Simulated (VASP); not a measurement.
Output of a VASP run:

File OSZICAR:
```
...
DAV:   4    -0.413095945538E+02   -0.59892E-03   -0.25516E-03 10017   0.984E-01    0.318E-01
DAV:   5    -0.413093074146E+02    0.28714E-03   -0.86937E-04  6725   0.667E-01    0.615E-02
DAV:   6    -0.413093140312E+02   -0.66166E-05   -0.15711E-04  7373   0.247E-01    0.637E-02
DAV:   7    -0.413092956901E+02    0.18341E-04   -0.72320E-05  6226   0.172E-01    0.424E-02
DAV:   8    -0.413092795932E+02    0.16097E-04   -0.32628E-05  3858   0.108E-01    0.252E-02
DAV:   9    -0.413092858920E+02   -0.62988E-05   -0.93070E-06  3616   0.428E-02
   7 F= -.41309286E+02 E0= -.41310803E+02  d E =-.619332E-03  mag=     5.1747
       N       E                     dE             d eps       ncg     rms          rms(c)
DAV:   1    -0.413075734986E+02    0.17061E-02   -0.28584E+00  6120   0.747E+00    0.710E-01
DAV:   2    -0.414729327151E+02   -0.16536E+00   -0.48086E-01  7507   0.119E+01    0.770E+00
DAV:   3    -0.413079172187E+02    0.16502E+00   -0.37163E-01  7081   0.109E+01    0.694E-01
DAV:   4    -0.413121528140E+02   -0.42356E-02   -0.24124E-02  9816   0.298E+00    0.890E-01
DAV:   5    -0.413100036789E+02    0.21491E-02   -0.77074E-03  6690   0.194E+00    0.226E-01
DAV:   6    -0.413100292847E+02   -0.25606E-04   -0.14803E-03  7096   0.773E-01    0.189E-01
DAV:   7    -0.413098428641E+02    0.18642E-03   -0.56202E-04  6476   0.440E-01    0.118E-01
DAV:   8    -0.413097356854E+02    0.10718E-03   -0.33381E-04  8714   0.291E-01    0.851E-02
DAV:   9    -0.413097513535E+02   -0.15668E-04   -0.52895E-05  5521   0.135E-01    0.317E-02
DAV:  10    -0.413097893334E+02   -0.37980E-04   -0.12758E-05  3832   0.445E-02    0.106E-02
DAV:  11    -0.413098280199E+02   -0.38686E-04   -0.50164E-06  3731   0.322E-02    0.774E-03
DAV:  12    -0.413098951530E+02   -0.67133E-04   -0.42613E-06  3822   0.177E-02    0.410E-03
DAV:  13    -0.413099604321E+02   -0.65279E-04   -0.21004E-06  3795   0.791E-03    0.274E-03
DAV:  14    -0.413100059014E+02   -0.45469E-04   -0.61806E-07  3604   0.443E-03    0.271E-03
DAV:  15    -0.413101312217E+02   -0.12532E-03   -0.21149E-06  3820   0.551E-03    0.201E-03
DAV:  16    -0.413102520174E+02   -0.12080E-03   -0.30645E-06  4046   0.578E-03    0.245E-03
DAV:  17    -0.413103237549E+02   -0.71738E-04   -0.14843E-06  3910   0.400E-03    0.138E-03
DAV:  18    -0.413103498665E+02   -0.26112E-04   -0.28589E-07  3719   0.280E-03    0.130E-03
DAV:  19    -0.413103721175E+02   -0.22251E-04   -0.26677E-07  3733   0.192E-03    0.117E-03
DAV:  20    -0.413103783851E+02   -0.62675E-05   -0.76039E-08  3651   0.157E-03
   8 F= -.41310378E+02 E0= -.41311837E+02  d E =-.171183E-02  mag=     5.1641
       N       E                     dE             d eps       ncg     rms          rms(c)
DAV:   1    -0.413101013484E+02    0.27077E-03   -0.72426E-01  6162   0.369E+00    0.292E-01
DAV:   2    -0.413302266099E+02   -0.20125E-01   -0.57420E-02  7955   0.419E+00    0.278E+00
DAV:   3    -0.413109028323E+02    0.19324E-01   -0.47836E-02  6904   0.396E+00    0.501E-01
DAV:   4    -0.413110191972E+02   -0.11636E-03   -0.58475E-03  8712   0.151E+00    0.370E-01
DAV:   5    -0.413107893423E+02    0.22985E-03   -0.15360E-03  6951   0.796E-01    0.134E-01
DAV:   6    -0.413107573228E+02    0.32019E-04   -0.34173E-04  6870   0.431E-01    0.860E-02
DAV:   7    -0.413107321915E+02    0.25131E-04   -0.11843E-04  6559   0.172E-01    0.645E-02
DAV:   8    -0.413107000384E+02    0.32153E-04   -0.64516E-05  5511   0.141E-01    0.346E-02
DAV:   9    -0.413106983702E+02    0.16682E-05   -0.11748E-05  3665   0.538E-02
   9 F= -.41310698E+02 E0= -.41312145E+02  d E =-.319985E-03  mag=     5.1626
```

### OUTCAR
```
------------------------ aborting loop because EDIFF is reached ----------------------------------------
  FORCE on cell =-STRESS in cart. coord.  units (eV):
  Direction    XX          YY          ZZ          XY          YZ          ZX
  --------------------------------------------------------------------------------------
  Total       -2.0336607     -1.5183697     -0.2932785      0.0000000      0.0000000      0.0000000
  in kB      -14.9535342    -11.1645925     -2.1564810      0.0000000      0.0000000      0.0000000
  external PRESSURE =      -9.4248693 kB  Pullay stress =       0.0000000 kB
  volume of cell :      217.89
      direct lattice vectors                 reciprocal lattice vectors
     2.486149787  0.000000000  0.000000000     0.402228379  0.000000000  0.000000000
     0.000000000  3.515946563  0.000000000     0.000000000  0.284418430  0.000000000
     0.000000000  0.000000000 24.927324983     0.000000000  0.000000000  0.040116619
 POSITION                                       TOTAL-FORCE (eV/Angst)
 -----------------------------------------------------------------------------------
      1.24307      1.75797      8.21380         0.000000      0.000000     -0.002458
      0.00000      0.00000      9.32336         0.000000      0.000000      0.007290
      1.24307      1.75797     10.59824         0.000000      0.000000     -0.002103
      0.00000      0.00000     11.85565         0.000000      0.000000     -0.003935
      1.24307      1.75797     13.07167         0.000000      0.000000      0.003935
      0.00000      0.00000     14.32908         0.000000      0.000000      0.002103
      1.24307      1.75797     15.60396         0.000000      0.000000     -0.007290
      0.00000      0.00000     16.71352         0.000000      0.000000      0.002458
 -----------------------------------------------------------------------------------
    total drift:                                0.000000      0.000000      0.000000
  FREE ENERGIE OF THE ION-ELECTRON SYSTEM (eV)
  ---------------------------------------------------
  free  energy   TOTEN  =       -41.3106983702 eV

  energy  without entropy=      -41.3150394611  energy(sigma->0) =      -41.31214540

 total charge

# of ion       s       p       d       tot
------------------------------------------
    1        0.486   0.328   8.333   9.147
    2        0.501   0.480   8.312   9.292
    3        0.498   0.497   8.316   9.311
    4        0.498   0.496   8.317   9.311
    5        0.498   0.496   8.317   9.311
    6        0.498   0.497   8.316   9.311
    7        0.501   0.480   8.312   9.292
    8        0.486   0.328   8.333   9.147
--------------------------------------------------
tot          3.966   3.602  66.556  74.124

 magnetization (x)

# of ion       s       p       d       tot
------------------------------------------
    1       -0.001  -0.017   0.761   0.743
    2       -0.008  -0.027   0.649   0.614
    3       -0.008  -0.027   0.691   0.655
    4       -0.007  -0.027   0.642   0.608
    5       -0.007  -0.027   0.642   0.608
    6       -0.008  -0.027   0.691   0.655
    7       -0.008  -0.027   0.649   0.614
    8       -0.001  -0.017   0.761   0.743
--------------------------------------------------
tot         -0.047  -0.197   5.484   5.240

 reached required accuracy - stopping structural energy minimisation
```
(Selected blocks of OUTCAR.)

### POSCAR
```
Ni(110) slab
1
    2.4861497873    -0.0000000000    -0.0000000000
   -0.0000000000     3.5159465633     0.0000000000
    0.0000000000     0.0000000000    24.9273249828
Ni
8
Direct
  0.5000000000   0.5000000000   0.3254620000
  0.0000000000   0.0000000000   0.3753300000
  0.5000000000   0.5000000000   0.4251980000
  0.0000000000   0.0000000000   0.4750660000
  0.5000000000   0.5000000000   0.5249340000
  0.0000000000   0.0000000000   0.5748020000
  0.5000000000   0.5000000000   0.6246700000
  0.0000000000   0.0000000000   0.6745380000
```

Task: Reconstruct the remaining input files.

Result: Several could match; the one computed here: the input of the run itself, PBE GGA, plane waves, VASP's PBE PAW potentials (set 64).

**KPOINTS**
```
Automatic
0
Gamma
 11 8 1
0 0 0
```

INCAR:
```
SYSTEM=Ni(110) slab
PREC=Normal; ENCUT=400; LREAL=F
LASPH=T
EDIFF=1E-5; NELM=100; NELMIN=4
ALGO=Normal; LMAXMIX=4
ISMEAR=1; SIGMA=0.1
GGA=PE
ISPIN=2; MAGMOM=8*0.8
IBRION=2; NSW=50; ISIF=2
EDIFFG=-0.03
LWAVE=T; LCHARG=F; LORBIT=10
DIPOL=0.5 0.5 0.5
LDIPOL=T; IDIPOL=3
```

POTCAR, in this order: Ni (PBE.64 set). Program: vasp_std.

The cell is a thin slab with vacuum, built from Ni (fcc): (110) face.
